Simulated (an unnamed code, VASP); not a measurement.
## Cross-check of SnGe between VASP and the unnamed code

Wanted: the spread between two codes on one cell, functional and k mesh. The cell is generated by rule, not measured, and may not be a known phase. The cell is taken from a series of runs on this material, whose earlier steps may have relaxed, scaled, displaced or heated it; both programs get it as it stands. Other levels of theory on this material are compared in a session of their own.

Main program and level: unnamed code; plane waves, with VASP 6.6.1 beside it; PBEsol.

The structure was built from a prototype and need not be the compound's stable phase.

## Step 1: The starting structure

The structure is cubic, space group Fm-3m (No. 225). Conventional cell: a = 5.704 Å, b = 5.704 Å, c = 5.704 Å, α = 90.00°, β = 90.00°, γ = 90.00°. Ge has 6 Sn at 2.85 Å nearest. Nearest to Sn lie 6 Ge at 2.85 Å. Farther neighbours are not listed.

## Step 2: unnamed code: zone-centre phonons, PBEsol

The unnamed code runs on its PAW soft_1 files.

Second derivatives magnify differences that forces hide, and they need a tight electronic threshold.

input.yaml

```yaml
crystal:
  lattice:
    - [0.0, 2.8520754066, 2.8520754066]
    - [2.8520754066, 0.0, 2.8520754066]
    - [2.8520754066, 2.8520754066, 0.0]
  atoms:
    - { symbol: Ge, position: [0.0, 0.0, 0.0] }
    - { symbol: Sn, position: [0.5, 0.5, 0.5] }
kpoints:
  mp_grid: { grid: [12, 12, 12] }
hamiltonian:
  xc: pbesol
  pseudopotentials: { kind: paw, paw: { folder: soft_1 }, xc_functional: pbe }
scf:
  occupations: { method: methfessel_paxton, width: 0.2 }
output:
  eigenvalues: true
phonons:
  method: dfpt
```

On the command line:

```
$ dft run input.yaml --threads 4 --pin off --max-ram 10240MiB --backend cpu --events-out ev --progress --plain --runs-dir out
```

Numbers of over 12 decimals in the logs are rounded to 6 here.

What it wrote:

```text
Engine: dft, aarch64-unknown-linux-gnu
Pseudopotentials: kind: paw
Pseudopotential: Ge, paw, valence charge 14, recommended cutoff 420 eV (normal), soft_1/Ge.paw
Pseudopotential: Sn, paw, valence charge 14, recommended cutoff 420 eV (normal), soft_1/Sn.paw
Functional definition: PBEsol
  exchange = pbesol_x
  correlation = pbesol_c
Crystal: 2 atoms, lattice volume = 46.399 Å³
Basis set: ecut = 420 eV, 893 PW (Γ), exchange–correlation on 54×54×54 points (8 copies of the dense FFT grid, shifted against one another)
Bands: 18, of which v1, the nominal top of the filled ones, is band 14 counted from 1 (13 counted from 0)
Symmetry: 48 space group operations
k-points: 163 of 1728 (irreducible under 8 space group operations, time reversal used)
Non-local potential: Ge, projectors of the file, l = 0: 2, l = 1: 2, l = 2: 3, l = 3: 1
Non-local potential: Sn, projectors of the file, l = 0: 2, l = 1: 2, l = 2: 2, l = 3: 1
PAW form: soft (Blöchl's): semilocal exchange-correlation on the pseudo side does not see the compensation charge
PAW frozen core: Ge, regenerated for the run's functional, and the local potential with it (the file was generated under x = pbe(κ = 0.804, μ = 0.219515), c = pbe(β = 0.066725))
PAW frozen core: Sn, regenerated for the run's functional, and the local potential with it (the file was generated under x = pbe(κ = 0.804, μ = 0.219515), c = pbe(β = 0.066725))
PAW one-centre angular grid: Ge, 590 points (default); XC on 64 Gauss nodes
PAW one-centre angular grid: Sn, 590 points (default); XC on 64 Gauss nodes
Initial density: superposition of atomic densities (chi_scale 0.1, normalization cell, long waves kept (reshape's long-wave potential 0.00 eV rms))
Initial wavefunctions: pseudopotential atomic-orbital guess
Functional: x = pbesol(κ = 0.804, μ = 0.123457), c = pbesol(β = 0.046)
SCF iter   1: F=—  HF=-10203.123753 eV  |F-HF|=—  |Δ(HF+E_count)|=         —  Δρ=1.70e-2  dr2=1.23e-1  ethr=3.10e-3  ⟨swp⟩=5.6  Hψ=14307  notcnv=0
preconditioner: auto → Kerker (q_TF=auto, 2.508 Å⁻¹)  [metal: Δε(μ)=0.085 eV  Ē_g=21.572 eV  σ=0.200 eV  W_gap=0.33  n_scr=14 (ndim 8)  ℏωp=28.8 eV  f_vac=0.000  D(μ)=1.37/eV (n_scr^D=14)]
SCF iter   2: F=—  HF=-10203.107252 eV  |F-HF|=—  |Δ(HF+E_count)|=   1.65e-2  S|Δr|=    0.00e0  Δρ=1.09e-2  dr2=4.79e-2  ethr=4.40e-4  ⟨swp⟩=1.1  Hψ=4262  notcnv=0
SCF iter   3: F=—  HF=-10203.103790 eV  |F-HF|=—  |Δ(HF+E_count)|=   3.46e-3  S|Δr|=    0.00e0  Δρ=2.04e-3  dr2=1.66e-3  ethr=1.71e-4  ⟨swp⟩=2.5  Hψ=4623  notcnv=0
SCF iter   4: F=—  HF=-10203.103241 eV  |F-HF|=—  |Δ(HF+E_count)|=   5.48e-4  S|Δr|=    0.00e0  Δρ=7.19e-4  dr2=2.10e-4  ethr=5.93e-6  ⟨swp⟩=2.0  Hψ=5027  notcnv=0
SCF iter   5: F=—  HF=-10203.103207 eV  |F-HF|=—  |Δ(HF+E_count)|=   3.47e-5  S|Δr|=    0.00e0  Δρ=2.90e-4  dr2=4.05e-5  ethr=7.51e-7  ⟨swp⟩=2.0  Hψ=5210  notcnv=0
SCF iter   6: F=—  HF=-10203.103227 eV  |F-HF|=—  |Δ(HF+E_count)|=   2.07e-5  S|Δr|=    0.00e0  Δρ=6.40e-5  dr2=2.71e-6  ethr=1.45e-7  ⟨swp⟩=2.0  Hψ=3591  notcnv=0
SCF iter   7: F=—  HF=-10203.103229 eV  |F-HF|=—  |Δ(HF+E_count)|=   1.94e-6  S|Δr|=    0.00e0  Δρ=1.03e-5  dr2=4.64e-8  ethr=9.66e-9  ⟨swp⟩=3.0  Hψ=5328  notcnv=0
SCF iter   8: F=—  HF=-10203.103229 eV  |F-HF|=—  |Δ(HF+E_count)|=   2.10e-8  S|Δr|=    0.00e0  Δρ=2.84e-6  dr2=4.03e-9  ethr=1.66e-10  ⟨swp⟩=2.0  Hψ=5085  notcnv=0
SCF iter   9: F=—  HF=-10203.103229 eV  |F-HF|=—  |Δ(HF+E_count)|=   1.03e-9  S|Δr|=    0.00e0  Δρ=5.61e-7  dr2=1.41e-10  ethr=1.44e-11  ⟨swp⟩=2.0  Hψ=4411  notcnv=0
SCF iter  10: F=—  HF=-10203.103229 eV  |F-HF|=—  |Δ(HF+E_count)|=  4.91e-11  S|Δr|=    0.00e0  Δρ=1.04e-7  dr2=4.49e-12  ethr=1.00e-12  ⟨swp⟩=4.6  Hψ=14303  notcnv=0
SCF iter  11: F=-10203.103229 eV  HF=-10203.103229 eV  |F-HF|=0.00e0  |Δ(HF+E_count)|=    0.00e0  S|Δr|=    0.00e0  Δρ=1.41e-8  dr2=5.63e-14  ethr=1.00e-12  ⟨swp⟩=5.8  Hψ=11434  notcnv=0
SCF 1 converged in 11 iterations: F = -10203.103229 eV  dr2 = 5.63e-14
  greatest PAW one-centre occupation: 0.998 electrons in one spin orbital (limit 2), on the Ge atom at site 0 (counted from 0), in its partial waves of l = 2
DFPT response loops at Γ: preconditioner auto → Kerker (q_TF=auto, 2.508 Å⁻¹) (partly filled bands, converged f_vac=0.000); β = 1.00, the filter's whole step (`scf.mixing.beta` (0.50) is not read by the response loops under this deck's `scf.mixing.preconditioner`; to damp them name `kerker` or `kerker_dos`, under which they read `scf.mixing.beta`, and type it under 1.00, their step now; both keys bind the ground state too); Broyden in place of MSR1
SCF converged after 11 iterations
Stability not checked: this state was not tested for a lower state beside it, because cold or Methfessel-Paxton smearing, or corrected tetrahedra, fill the levels in a way that the test cannot read (fill_not_monotonic; see scf.lower_state_search)
Free energy (F): -10203.103229 eV
Harris-Foulkes:  -10203.103229 eV  (|F-HF|=0.00e0)
Internal energy: -10203.101960 eV  (E = F + TS)
E sigma→0 (E₀):  -10203.102912 eV
Entropy (-TS):   -0.001270 eV (-0.635 meV/atom)
Fermi energy:    10.458772 eV
--- Per-component energies (eV) ---
  E_band       = -204.348666
  E_kinetic    = 260.719412
  E_local      = -3046.018244  (includes V_loc(G=0)·N_el)
  E_nonlocal   = 363.804198
  E_hartree    = 1486.650379
  E_xc         = -196.436319
  E_vxc        = -146.284021  (∫ρ·V_xc dr)
  E_paw        = -6265.317762  (= ΣΔE_a)
  E_vpaw       = -609.871081  (= ΣTr[D̂ρ^β])
  E_aug_tail   = 0.000308  (compensation charges beyond the density's cutoff)
  E_ewald      = -2807.706709
  E_core_change = 1.202777  (= ΣΔE_core)
  E_smearing   = -0.001270  (= −TS)
  E_closure    = 0.000000  (closes the sum)
  Σ components = -10203.103229   (vs F -10203.103229, Δ=0.00e0)
--- Band table (eV; the first three rows and the last of 163) ---
  k-point 0: bands = [... 10 lower, -1.5639, 9.9528, 10.6243, 10.6243, 10.6243, 16.6574, 16.6574, 16.6574]
  k-point 1: bands = [... 10 lower, -1.4697, 8.8264, 10.6277, 10.6277, 11.5020, 16.0968, 16.0968, 16.1704]
  k-point 2: bands = [... 10 lower, -1.1876, 7.3275, 10.6528, 10.6528, 12.2191, 15.0823, 15.0823, 15.4995]
  k-point 162: bands = [... 10 lower, 2.5536, 3.6511, 6.2371, 6.2371, 12.9033, 13.2862, 17.1104, 17.1104]
--- Phonons (Γ-DFPT): 2 representative perturbations + reference, on 163 of 1728 k-points (Σ response iterations 6) ---
  k mesh reduced under 8 symmetry operations, with k and −k counted as one. Each operation leaves every solved perturbation unchanged. A smaller set is not used because it would not reduce the number of displacements times k-points to solve
  ASR residual: 1.521e-5 → 0.000e0 eV/Å²; symmetrization residual: 7.933e-6 eV/Å²
  ASR residual per site (eV/Å²): 1.52e-5 4.58e-6
  Γ frequencies (cm⁻¹): 0.00 0.00 0.00 137.25 137.25 137.25
  non-analytic LO–TO correction: not included (Born effective charges unavailable; polar crystals: no LO–TO splitting at Γ)
```

It took 9.2 s on 4 threads of Arm Neoverse V2, shared host; peak memory 0.68 GiB.

In the SCF lines HF is the Harris–Foulkes energy and dr2 the Hartree energy of the density residual, in eV; the loop may stop once dr2 is under the threshold and the program's other checks hold. Hψ counts applications of the Hamiltonian.

[end of part 1 of 2]

[Lines on the potential files, build, host, timing and source positions are cut from VASP's logs without a mark.]

[Logs are printed without paths, hosts, clocks, repeated set-up lines and the standing remarks that a program may print on its own settings, such as how far it seeks lower states.]

[Hosts, paths, dates, database ids (printed as entryN), source tags and the programs' standing remarks are cut or masked in the printed files.]

[VASP runs that did not converge can be left out without a line of their own.]
